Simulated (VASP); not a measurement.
Output of a VASP run:

### OUTCAR
```
 ion  position               nearest neighbor table
   1  0.500  0.500  0.500-   2 2.52   2 2.52   2 2.52   2 2.52   2 2.55   2 2.55   2 2.55   2 2.55
  LATTYP: Found a simple orthorhombic cell.
 ALAT       =     2.8630900000
 B/A-ratio  =     1.0353244222
 C/A-ratio  =     1.0363491892
 Subroutine PRICEL returns:
 Original cell was already a primitive cell.
 Subroutine GETGRP returns: Found  4 space group operations
The static configuration has the point symmetry C_2v.
The dynamic configuration has the point symmetry C_2v.
 Subroutine INISYM returns: Found  4 space group operations
 Subroutine IBZKPT returns following result:
 Found    216 irreducible k-points:

 Following reciprocal coordinates:
            Coordinates               Weight
  0.000000  0.000000  0.000000      1.000000
  0.090909  0.000000  0.000000      2.000000
  0.181818  0.000000  0.000000      2.000000
  0.272727  0.000000  0.000000      2.000000
  0.363636  0.000000  0.000000      2.000000
  0.454545  0.000000  0.000000      2.000000
  0.000000  0.090909  0.000000      2.000000
  0.090909  0.090909  0.000000      4.000000
  0.181818  0.090909  0.000000      4.000000
  0.272727  0.090909  0.000000      4.000000
  0.363636  0.090909  0.000000      4.000000
  0.454545  0.090909  0.000000      4.000000
  0.000000  0.181818  0.000000      2.000000
  0.090909  0.181818  0.000000      4.000000
  0.181818  0.181818  0.000000      4.000000
  0.272727  0.181818  0.000000      4.000000
  0.363636  0.181818  0.000000      4.000000
  0.454545  0.181818  0.000000      4.000000
  0.000000  0.272727  0.000000      2.000000
  0.090909  0.272727  0.000000      4.000000
  0.181818  0.272727  0.000000      4.000000
  0.272727  0.272727  0.000000      4.000000
  0.363636  0.272727  0.000000      4.000000
  0.454545  0.272727  0.000000      4.000000
  0.000000  0.363636  0.000000      2.000000
  0.090909  0.363636  0.000000      4.000000
  0.181818  0.363636  0.000000      4.000000
  0.272727  0.363636  0.000000      4.000000
  0.363636  0.363636  0.000000      4.000000
  0.454545  0.363636  0.000000      4.000000
  0.000000  0.454545  0.000000      2.000000
  0.090909  0.454545  0.000000      4.000000
  0.181818  0.454545  0.000000      4.000000
  0.272727  0.454545  0.000000      4.000000
  0.363636  0.454545  0.000000      4.000000
  0.454545  0.454545  0.000000      4.000000
  0.000000  0.000000  0.090909      2.000000
  0.090909  0.000000  0.090909      4.000000
  0.181818  0.000000  0.090909      4.000000
  0.272727  0.000000  0.090909      4.000000
   k-points           NKPTS =    216   k-points in BZ     NKDIM =    216   number of bands    NBANDS=     10
   number of dos      NEDOS =    301   number of ions     NIONS =      2
   total plane-waves  NPLWV =   8000
   dimension x,y,z NGX =    20 NGY =   20 NGZ =   20
   dimension x,y,z NGXF=    40 NGYF=   40 NGZF=   40
   ions per type =               1   1
   PREC   = accura    normal or accurate (medium, high low for compatibility)
   ISTART =      0    job   : 0-new  1-cont  2-samecut
   ICHARG =      2    charge: 1-file 2-atom 10-const
   ISPIN  =      1    spin polarized calculation?
   LNONCOLLINEAR =      F non collinear calculations
   LSORBIT =      F    spin-orbit coupling
   INIWAV =      1    electr: 0-lowe 1-rand  2-diag
   ENCUT  =  400.0 eV  29.40 Ry    5.42 a.u.   4.67  4.84  4.83*2*pi/ulx,y,z
   NELM   =    100;   NELMIN=  2; NELMDL= -5     # of ELM steps
   EDIFF  = 0.1E-05   stopping-criterion for ELM
   LREAL  =      F    real-space projection
   NLSPLINE    = F    spline interpolate recip. space projectors
   LMAXMIX     =    4 max onsite mixed and CHGCAR
   VOSKOWN=      0    Vosko Wilk Nusair interpolation
   EDIFFG = 0.1E-04   stopping-criterion for IOM
   NSW    =      0    number of steps for IOM
   NBLOCK =      1;   KBLOCK =      1    inner block; outer block
...
```

### OSZICAR
```
       N       E                     dE             d eps       ncg     rms          rms(c)
DAV:   1     0.337270446803E+02    0.33727E+02   -0.48199E+03  4376   0.110E+03
DAV:   2    -0.108479470333E+02   -0.44575E+02   -0.42239E+02  4328   0.188E+02
DAV:   3    -0.118734313417E+02   -0.10255E+01   -0.10163E+01  5132   0.363E+01
DAV:   4    -0.118901014179E+02   -0.16670E-01   -0.16665E-01  5030   0.427E+00
DAV:   5    -0.118905954095E+02   -0.49399E-03   -0.49398E-03  5008   0.739E-01    0.116E+01
DAV:   6    -0.140170473127E+02   -0.21265E+01   -0.59831E+01  4808   0.131E+02    0.163E+01
DAV:   7    -0.105388775622E+02    0.34782E+01   -0.17049E+01  4768   0.782E+01    0.122E+00
DAV:   8    -0.105275034907E+02    0.11374E-01   -0.50160E-01  5230   0.895E+00    0.974E-01
DAV:   9    -0.105145085222E+02    0.12995E-01   -0.54673E-02  5048   0.373E+00    0.180E-01
DAV:  10    -0.105141172507E+02    0.39127E-03   -0.15618E-03  4962   0.596E-01    0.696E-02
DAV:  11    -0.105141135400E+02    0.37108E-05   -0.46498E-05  5106   0.712E-02    0.232E-02
DAV:  12    -0.105141119891E+02    0.15509E-05   -0.27275E-06  3834   0.275E-02    0.484E-03
DAV:  13    -0.105141113433E+02    0.64574E-06   -0.44777E-07  2248   0.778E-03
   1 F= -.10514111E+02 E0= -.10513979E+02  d E =-.396752E-03
```

File OUTCAR:
```
------------------------ aborting loop because EDIFF is reached ----------------------------------------
  FORCE on cell =-STRESS in cart. coord.  units (eV):
  Direction    XX          YY          ZZ          XY          YZ          ZX
  --------------------------------------------------------------------------------------
  Total       -0.7127434     -0.9916006     -0.9837419      0.0000000      0.0000000      0.0000000
  in kB      -45.3478009    -63.0898938    -62.5898863      0.0000000      0.0000000      0.0000000
  external PRESSURE =     -57.0091937 kB  Pullay stress =       0.0000000 kB
  volume of cell :       25.18
      direct lattice vectors                 reciprocal lattice vectors
     2.863090000  0.000000000  0.000000000     0.349272988  0.000000000  0.000000000
     0.000000000  2.967161000  0.000000000     0.000000000  0.337022494  0.000000000
     0.000000000  0.000000000  2.964227000     0.000000000  0.000000000  0.337356080
 POSITION                                       TOTAL-FORCE (eV/Angst)
 -----------------------------------------------------------------------------------
      1.43155      1.48358      1.48211         0.124705      0.000000      0.000000
      0.02607      0.00000      0.00000        -0.124705      0.000000      0.000000
 -----------------------------------------------------------------------------------
    total drift:                                0.000470      0.000000      0.000012
  FREE ENERGIE OF THE ION-ELECTRON SYSTEM (eV)
  ---------------------------------------------------
  free  energy   TOTEN  =       -10.5141113433 eV

  energy  without entropy=      -10.5137145909  energy(sigma->0) =      -10.51397909
```
(Selected blocks of OUTCAR.)

File POSCAR:
```
NiAl
1
    2.8630900000     0.0000000000     0.0000000000
    0.0000000000     2.9671610000     0.0000000000
    0.0000000000     0.0000000000     2.9642270000
Al Ni
1 1
Direct
  0.5000000000   0.5000000000   0.5000000000
  0.0091040000   0.0000000000   0.0000000000
```

**Question.** Reconstruct the remaining input files.

**Answer.** Several could match; the one computed here: the input of the run itself, PBE GGA, plane waves, VASP's PBE PAW potentials (set 64).

INCAR:
```
ALGO = Normal   # blocked Davidson
PREC = Accurate
ISIF = 2   # forces and stress, cell fixed
LREAL = .FALSE.   # projection in real space or not
LCHARG = .FALSE.
ENCUT = 400   # plane-wave cut-off (eV)
LMAXMIX = 4   # l cut-off of mixed one-centre charges
ISMEAR = 1   # Methfessel-Paxton
NELM = 100
SYSTEM = NiAl
SIGMA = 0.1
LASPH = .TRUE.
LWAVE = .FALSE.
EDIFF = 1E-6   # SCF stop (eV)
GGA = PE
```

File KPOINTS:
```
Automatic mesh
0
Gamma
11 11 11
0 0 0
```

POTCAR, in this order: Al Ni (PBE.64 set). Program: vasp_std.

The compound is NiAl in the CsCl type structure. The cell was not relaxed at this level, atoms are displaced from their ideal sites. The run is not spin-polarised, so no magnetic state was tried. The electron count is odd and the run is not spin-polarised, which forces a metal.
